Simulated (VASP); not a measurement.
Energy against volume of IrO2 (rutile). Level of theory: rev-vdW-DF2, VASP's PBE PAW potentials (set 64) (plane waves; VASP). Settings: 520 eV cut-off, 7×7×10 Γ-centred mesh, first-order Methfessel-Paxton smearing of 0.10 eV, potentials Ir O.

Shape and ions are relaxed at each volume.

| V (Å³/atom) | E (eV/atom) |
|---|---|
| 10.172 | -5.44153 |
| 10.497 | -5.47109 |
| 10.821 | -5.48073 |
| 11.146 | -5.47354 |

Task: Fit these four points and predict the energy of the run at 11.471 Å³/atom.

Result: A cubic in V^(−2/3), the third-order Birch-Murnaghan form, passes through the four points with V0 = 10.84 Å³/atom and B0 = 275 GPa, and gives -5.4521 eV/atom there. The run gave -5.4522 eV/atom, -0.1 meV/atom from the fit; all five points give B0 = 274 GPa.

The compound is IrO2 in the rutile structure. It was relaxed first.
